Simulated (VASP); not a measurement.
# VSeS in VASP: a series of runs

The runs below take VSeS through single point, with PBE+D3(BJ).

Program: VASP 6.6.1. These are calculated values, not measurements. Logs are shortened: lines on timing, memory, paths and dates and some standing lists are left out, and cuts for length are marked.

## Step 1: The cell of the first run

The cell holds a slab with vacuum, 3 atoms: a = 3.223 Å, b = 3.223 Å, c = 21.056 Å, α = 90.00°, β = 90.00°, γ = 120.00°.

## Step 2: Single point, PBE+D3(BJ), collinear spin

Input file INCAR:

```
SYSTEM = VSeS
PREC = Accurate
ENCUT = 520
EDIFF = 1E-7
ISMEAR = -1
SIGMA = 0.02585
LREAL = .False.
LASPH = .True.
NELM = 150
ALGO = Normal
ISIF = 2
LWAVE = .False.
LCHARG = .False.
ISPIN = 2
MAGMOM = -0.04 0.48 -0.01
LORBIT = 11
LMAXMIX = 4
LDIPOL = .True.
IDIPOL = 3
DIPOL = 0.5 0.5 0.502
GGA = PE
IVDW = 12
NBANDS = 24
EFIELD = -0.1
```

Input file KPOINTS:

```
Automatic mesh
0
Gamma
  12 12 1
  0 0 0
```

Input file POSCAR:

```
VSeS
1.0
    3.2225458048      0.0000000000      0.0000000000
   -1.6112729024      2.7908065318      0.0000000000
    0.0000000000      0.0000000000     21.0559611664
Se V S
1 1 1
Direct
    0.6666666667      0.3333333333      0.4273865837
    0.0000000000      0.0000000000      0.5057333455
    0.3333333333      0.6666666667      0.5725345347
```

Potentials or basis: VASP PAW PBE potentials, release 64 (Se, V_sv, S).

On the command line:

```console
cat potpaw_PBE.64/Se/POTCAR potpaw_PBE.64/V_sv/POTCAR potpaw_PBE.64/S/POTCAR > POTCAR
mpirun -np 1 vasp_std > vasp.out
```

OUTCAR:

```text
SYSTEM = VSeS
   PREC = Accurate
   ENCUT = 520
   EDIFF = 1E-7
   ISMEAR = -1
   LREAL = .False.
   LASPH = .True.
   NELM = 150
   ISIF = 2
   ISPIN = 2
   LORBIT = 11
   GGA = PE
   IVDW = 12
 IVDW          = 12

 ion  position               nearest neighbor table
   1  0.667  0.333  0.427-   2 2.49   2 2.49   2 2.49
   2  0.000  0.000  0.506-   3 2.33   3 2.33   3 2.33   1 2.49   1 2.49   1 2.49
   3  0.333  0.667  0.573-   2 2.33   2 2.33   2 2.33

  LATTYP: Found a hexagonal cell.
 ALAT       =     3.2225458048
 C/A-ratio  =     6.5339524841

  Lattice vectors:

 A1 = (   3.2225458048,   0.0000000000,   0.0000000000)
 A2 = (  -1.6112729024,   2.7908065318,   0.0000000000)
 A3 = (   0.0000000000,   0.0000000000,  21.0559611664)

Analysis of symmetry for initial positions (statically):
=====================================================================
 Subroutine PRICEL returns:
 Original cell was already a primitive cell.

 Routine SETGRP: Setting up the symmetry group for a
 hexagonal supercell.

 Subroutine GETGRP returns: Found  6 space group operations
 (whereof  6 operations were pure point group operations)
 out of a pool of 24 trial point group operations.

The static configuration has the point symmetry C_3v.

Analysis of symmetry for dynamics (positions and initial velocities):
=====================================================================
 An external electric field (EFIELD) may reduce the allowed symmetry operations
 Subroutine PRICEL returns:
 Original cell was already a primitive cell.

 Routine SETGRP: Setting up the symmetry group for a
 hexagonal supercell.

 Subroutine GETGRP returns: Found  6 space group operations
 (whereof  6 operations were pure point group operations)
 out of a pool of 24 trial point group operations.

The dynamic configuration has the point symmetry C_3v.

Analysis of structural, dynamic, and magnetic symmetry:
=====================================================================
 Subroutine PRICEL returns:
 Original cell was already a primitive cell.

 Routine SETGRP: Setting up the symmetry group for a
 hexagonal supercell.

 Subroutine GETGRP returns: Found  6 space group operations
 (whereof  6 operations were pure point group operations)
 out of a pool of 24 trial point group operations.

The overall configuration has the point symmetry C_3v.

 Subroutine INISYM returns: Found  6 space group operations
 (whereof  6 operations are pure point group operations),
 and found     1 'primitive' translations

----------------------------------------------------------------------------------------

                                     Primitive cell

  volume of cell :     189.3668

  direct lattice vectors                    reciprocal lattice vectors
     3.222545805  0.000000000  0.000000000     0.310313665  0.179159678  0.000000000
    -1.611272902  2.790806532  0.000000000     0.000000000  0.358319356  0.000000000
     0.000000000  0.000000000 21.055961166     0.000000000  0.000000000  0.047492489

  length of vectors
     3.222545805  3.222545805 21.055961166     0.358319356  0.358319356  0.047492489

  position of ions in fractional coordinates (direct lattice)
     0.666666667  0.333333333  0.427386584
     0.000000000  0.000000000  0.505733345
     0.333333333  0.666666667  0.572534535

  ion indices of the primitive-cell ions
   primitive index   ion index
                 1           1
                 2           2
                 3           3

----------------------------------------------------------------------------------------

 KPOINTS: Automatic mesh

Automatic generation of k-mesh.
 Grid dimensions read from file:
 generate k-points for:   12   12    1

 Generating k-lattice:

  Cartesian coordinates                     Fractional coordinates (reciprocal lattice)
     0.025859472  0.014929973  0.000000000     0.083333333  0.000000000  0.000000000
     0.000000000  0.029859946  0.000000000     0.000000000  0.083333333  0.000000000
     0.000000000  0.000000000  0.047492489     0.000000000  0.000000000  1.000000000

  Length of vectors
     0.029859946  0.029859946  0.047492489

  Shift w.r.t. Gamma in fractional coordinates (k-lattice)
     0.000000000  0.000000000  0.000000000

 Subroutine IBZKPT returns following result:
 ===========================================

 Found     19 irreducible k-points:

 Following reciprocal coordinates:
            Coordinates               Weight
  0.000000  0.000000  0.000000      1.000000
  0.083333  0.000000  0.000000      6.000000
  0.166667  0.000000  0.000000      6.000000
  0.250000  0.000000  0.000000      6.000000
  0.333333  0.000000  0.000000      6.000000
  0.416667  0.000000  0.000000      6.000000
[... 11 lines left out ...]
  0.333333  0.250000  0.000000     12.000000
  0.333333  0.333333  0.000000      2.000000
   k-points           NKPTS =     19   k-points in BZ     NKDIM =     19   number of bands    NBANDS=     24
   number of dos      NEDOS =    301   number of ions     NIONS =      3
   total plane-waves  NPLWV =  92160
   dimension x,y,z NGX =    24 NGY =   24 NGZ =  160
   dimension x,y,z NGXF=    48 NGYF=   48 NGZF=  320
   ions per type =               1   1   1
   NGX,Y,Z   is equivalent  to a cutoff of  12.38, 12.38, 12.63 a.u.
   NGXF,Y,Z  is equivalent  to a cutoff of  24.76, 24.76, 25.27 a.u.
 SYSTEM =  VSeS
   PREC   = accura    normal or accurate (medium, high low for compatibility)
   ISTART =      0    job   : 0-new  1-cont  2-samecut
   ICHARG =      2    charge: 1-file 2-atom 10-const
   ISPIN  =      2    spin polarized calculation?
   LNONCOLLINEAR =      F non collinear calculations
   LSORBIT =      F    spin-orbit coupling
   LASPH  =      T    aspherical Exc in radial PAW
   ENCUT  =  520.0 eV  38.22 Ry    6.18 a.u.   5.99  5.99 39.15*2*pi/ulx,y,z
   NELM   =    150;   NELMIN=  2; NELMDL= -5     # of ELM steps
   EDIFF  = 0.1E-06   stopping-criterion for ELM
   LREAL  =      F    real-space projection
   EDIFFG = 0.1E-05   stopping-criterion for IOM
   NSW    =      0    number of steps for IOM
   IBRION =     -1    ionic relax: 0-MD 1-quasi-New 2-CG
   NFREE  =      0    steps in history (QN), initial steepest desc. (CG)
   ISIF   =      2    stress and relaxation
   ISYM   =      2    0-nonsym 1-usesym 2-fastsym
   POTIM  = 0.5000    time-step for ionic-motion
   TEBEG  =    0.0;   TEEND  =   0.0 temperature during run
   PSTRESS=    0.0 pullay stress
   NELECT =      25.0000    total number of electrons
   NUPDOWN=      -1.0000    fix difference up-down
   EMIN   =  10.00;   EMAX   =-10.00  energy-range for DOS
   EFERMI =   0.00;   METHOD = LEGACY
   ISMEAR =    -1;   SIGMA  =   0.03  broadening in eV -4-tet -1-fermi 0-gaus
   EFERMI_NEDOS =   21; number of points for ismear=-14 and -15
   IALGO  =     38    algorithm
   IMIX   =      4    mixing-type and parameters
     AMIX     =   0.40;   BMIX     =  1.00
     AMIX_MAG =   1.60;   BMIX_MAG =  1.00
  volume/ion in A,a.u.               =      63.12       425.97
  Fermi-wavevector in a.u.,A,eV,Ry     =   0.833592  1.575260  9.454357  0.694876
  Thomas-Fermi vector in A             =   1.946842
   LORBIT       =     11    0 simple, 1 ext, 2 COOP (PROOUT), +10 PAW based schemes
   GGA     = PE    functional components
   LHFCALC =     F    Hartree Fock is set to
   AEXX    =    0.0000 exact exchange contribution
   IVDW    =    12    specifies the selected vdW correction
   LEPSILON=     F    determine dielectric tensor
   LRPA    =     F    only Hartree local field effects (RPA)
 spin polarized calculation
  energy-cutoff  :      520.00
  volume of cell :      189.37
 maximum number of plane-waves:      5154
 NGX is ok and might be reduce to    24
   NGX = 11   NGY = 11   NGZ = 79

 dipolmoment           0.000000      0.000000      0.000060 electrons x Angstroem

 number of electron      25.0000007 magnetization       0.6789598

 dipolmoment           0.000000      0.000000     -0.000517 electrons x Angstroem

 Free energy of the ion-electron system (eV)
  ---------------------------------------------------
  ext. energy  EPLUGINS =         0.00000000
  ---------------------------------------------------
  free energy    TOTEN  =       -18.94826750 eV

  energy without entropy =      -18.94366879  energy(sigma->0) =      -18.94596814

 E-fermi :  -1.9059     XC(G=0):  -3.5496

 val. band max:       -1.9221791784   @ k =   0.2500   0.0000   0.0000
 cond. band min:      -1.9019161391   @ k =   0.4167   0.0833   0.0000
 fundamental gap:      0.0202630392
 Fermi energy:        -1.9058721372

 spin component 1

 k-point     1 :       0.0000    0.0000    0.0000
  band No.  band energies     occupation
      1     -66.9259      1.00000
      2     -40.7516      1.00000
      3     -40.7516      1.00000
      4     -40.7176      1.00000
      5     -16.5431      1.00000
      6     -15.3504      1.00000
[... 16 lines left out ...]
     23       5.2019      0.00000
     24       6.8857      0.00000

 k-point     2 :       0.0833    0.0000    0.0000
  band No.  band energies     occupation
      1     -66.9250      1.00000
      2     -40.7600      1.00000
      3     -40.7536      1.00000
      4     -40.7160      1.00000
      5     -16.4419      1.00000
      6     -15.2908      1.00000
[... 16 lines left out ...]
     23       5.6618      0.00000
     24       7.1719      0.00000
[... 430 lines left out ...]
     23       8.1094      0.00000
     24       8.4576      0.00000

 k-point    19 :       0.3333    0.3333    0.0000
  band No.  band energies     occupation
      1     -66.9116      1.00000
      2     -40.8395      1.00000
      3     -40.8365      1.00000
      4     -40.6903      1.00000
      5     -14.2060      1.00000
      6     -14.0866      1.00000
[... 16 lines left out ...]
     23       8.4113      0.00000
     24       8.9604      0.00000
 Fermi energy:        -1.9058721372

 spin component 2

 k-point     1 :       0.0000    0.0000    0.0000
  band No.  band energies     occupation
      1     -66.2669      1.00000
      2     -40.1165      1.00000
      3     -40.1165      1.00000
      4     -40.0294      1.00000
      5     -16.5502      1.00000
      6     -15.3546      1.00000
[... 16 lines left out ...]
     23       5.2869      0.00000
     24       6.9573      0.00000

 k-point     2 :       0.0833    0.0000    0.0000
  band No.  band energies     occupation
      1     -66.2661      1.00000
      2     -40.1251      1.00000
      3     -40.1185      1.00000
      4     -40.0276      1.00000
      5     -16.4498      1.00000
      6     -15.2950      1.00000
[... 16 lines left out ...]
     23       5.7677      0.00000
     24       7.2433      0.00000
[... 430 lines left out ...]
     23       8.1681      0.00000
     24       8.5219      0.00000

 k-point    19 :       0.3333    0.3333    0.0000
  band No.  band energies     occupation
      1     -66.2523      1.00000
      2     -40.2072      1.00000
      3     -40.2039      1.00000
      4     -40.0003      1.00000
      5     -14.2493      1.00000
      6     -14.0814      1.00000
[... 16 lines left out ...]
     23       8.4471      0.00000
     24       9.0199      0.00000

------------------------ aborting loop because EDIFF is reached ----------------------------------------

 vacuum level on the upper side and lower side of the slab       (xc-potential included)         1.020        -1.023

 Edisp (eV)   -0.93960

 E8    (eV) :    -0.4168

  FORCE on cell =-STRESS in cart. coord.  units (eV):
  Direction    XX          YY          ZZ          XY          YZ          ZX
  --------------------------------------------------------------------------------------
  -------------------------------------------------------------------------------------
  Total       0.12247     0.12247     0.03008     0.00000     0.00000     0.00000
  in kB       1.03621     1.03621     0.25452     0.00000     0.00000     0.00000
  external pressure =        0.78 kB  Pullay stress =        0.00 kB

 VOLUME and BASIS-vectors are now :
 -----------------------------------------------------------------------------
  energy-cutoff  :      520.00
  volume of cell :      189.37
      direct lattice vectors                 reciprocal lattice vectors
     3.222545805  0.000000000  0.000000000     0.310313665  0.179159678  0.000000000
    -1.611272902  2.790806532  0.000000000     0.000000000  0.358319356  0.000000000
     0.000000000  0.000000000 21.055961166     0.000000000  0.000000000  0.047492489

 POSITION                                       TOTAL-FORCE (eV/Angst)
 -----------------------------------------------------------------------------------
      1.61127      0.93027      8.99904        -0.000000     -0.000000     -0.023727
      0.00000      0.00000     10.64870         0.000000      0.000000      0.017576
     -0.00000      1.86054     12.05526         0.000000     -0.000000      0.006151
 -----------------------------------------------------------------------------------
    total drift:                               -0.000000     -0.000000     -0.000372

  FREE ENERGIE OF THE ION-ELECTRON SYSTEM (eV)
  ---------------------------------------------------
  free  energy   TOTEN  =       -19.8878722253 eV

  energy  without entropy=      -19.8832735181  energy(sigma->0) =      -19.88557287

 vacuum level on the upper side and lower side of the slab         4.274         2.238

 total charge

# of ion       s       p       d       tot
------------------------------------------
    1        1.485   2.314   0.053   3.852
    2        2.251   6.240   3.054  11.545
    3        1.363   2.349   0.000   3.712
--------------------------------------------------
tot          5.098  10.903   3.106  19.108

 magnetization (x)

# of ion       s       p       d       tot
------------------------------------------
    1       -0.002  -0.046   0.003  -0.045
    2        0.008   0.007   0.644   0.659
    3       -0.001  -0.011   0.000  -0.012
--------------------------------------------------
tot          0.006  -0.050   0.647   0.602
```

It took 4 min on 1 thread of Intel Xeon Platinum 8488C (Sapphire Rapids), shared host; peak memory 0.46 GiB.

What came out:

```
Free energy                                           : -19.8879 eV
Largest force                                         : 0.024 eV/Å
Net moment                                            : 0.68 μB per cell
Site moments                                          : Se -0.04; V +0.66; S -0.01 μB
Valence electrons inside the program's atomic spheres : Se 3.85; V 11.54; S 3.71
Dispersion energy per atom                            : -0.313 eV
```

Forces on the atoms (eV/Å):
```
Se   0.000  0.000 -0.024
V    0.000  0.000  0.018
S    0.000  0.000  0.006
```

## Step 3: Single point, PBE+D3(BJ), collinear spin

Input file INCAR:

```
  PREC = Accurate
  ENCUT = 520
  EDIFF = 1E-7
  ISMEAR = -1
  SIGMA = 0.02585
  LREAL = F
  LASPH = T
  NELM = 150
  ALGO = Normal
  ISIF = 2
  LWAVE = F
  LCHARG = T
  ISPIN = 2
  MAGMOM = -0.04 0.48 -0.01
  LORBIT = 11
  LMAXMIX = 4
  LDIPOL = T
  IDIPOL = 3
  DIPOL = 0.5 0.5 0.502
  GGA = PE
  IVDW = 12
  LELF = T
  LVHAR = T
  LVACPOTAV = T
  EFIELD = 0.3
  NBANDS = 24
```

Input file KPOINTS:

```
regular mesh
0
Gamma
  18 18 1
```

Input file POSCAR:

```
VSeS
1.0
    3.2225458048      0.0000000000      0.0000000000
   -1.6112729024      2.7908065318      0.0000000000
    0.0000000000      0.0000000000     21.0559611664
Se V S
1 1 1
Direct
    0.6666666667      0.3333333333      0.4274323993
    0.0000000000      0.0000000000      0.5056544638
    0.3333333333      0.6666666667      0.5725676007
```

Potentials or basis: VASP PAW PBE potentials, release 64 (Se, V_sv, S).

On the command line:

```console
cat potpaw_PBE.64/Se/POTCAR potpaw_PBE.64/V_sv/POTCAR potpaw_PBE.64/S/POTCAR > POTCAR
mpirun -np 1 vasp_std > vasp.out
```

Wall time 7.4 min (1 thread of Intel Xeon Platinum 8488C (Sapphire Rapids), shared host); peak memory 0.55 GiB.

Results (log left out):

```
Free energy                                           : -19.9134 eV
Largest force                                         : 0.033 eV/Å
Net moment                                            : 0.58 μB per cell
Site moments                                          : Se -0.04; V +0.57; S -0.01 μB
Valence electrons inside the program's atomic spheres : Se 3.85; V 11.54; S 3.71
Dispersion energy per atom                            : -0.313 eV
```

Forces on the atoms (eV/Å):
```
Se   0.000  0.000 -0.028
V    0.000  0.000 -0.005
S    0.000  0.000  0.033
```

Levels at points of the mesh, in eV from the Fermi level:
Spin up:
| k point | band 9 | band 10 | band 11 | band 12 | band 13 | band 14 | band 15 | band 16 | band 17 | band 18 |
| --- | --- | --- | --- | --- | --- | --- | --- | --- | --- | --- |
| (0.00, 0.00, 0.00) | -2.67 | -2.32 | -0.36 | -0.36 | -0.12 | 0.88 | 0.88 | 3.41 | 3.41 | 4.06 |
| (0.50, 0.00, 0.00) | -3.52 | -2.89 | -2.46 | -0.98 | -0.98 | 0.67 | 1.14 | 3.09 | 3.28 | 5.81 |
Spin down:
| k point | band 9 | band 10 | band 11 | band 12 | band 13 | band 14 | band 15 | band 16 |
| --- | --- | --- | --- | --- | --- | --- | --- | --- |
| (0.00, 0.00, 0.00) | -2.50 | -2.30 | 0.21 | 0.21 | 0.43 | 0.85 | 0.85 | 3.52 |
| (0.50, 0.00, 0.00) | -3.36 | -2.75 | -2.43 | -0.99 | -0.51 | 1.26 | 1.78 | 3.29 |

Caveat: a moment this small can come from the mesh or the smearing.
